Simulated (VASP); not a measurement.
These are r2SCAN meta-GGA, VASP's PBE PAW potentials (set 64) (plane waves; VASP) values and carry that method's errors.

Gaps are without spin-orbit coupling.

Task: Order these relaxed crystals by band gap, smallest first: BP, F-43m (216); AlGaN2, P-4m2 (115); KF, Fm-3m (225); ZnF2, P4_2/mnm (136).

Result: BP, F-43m (216) (1.45 eV), AlGaN2, P-4m2 (115) (3.37 eV), ZnF2, P4_2/mnm (136) (4.21 eV), KF, Fm-3m (225) (6.91 eV)
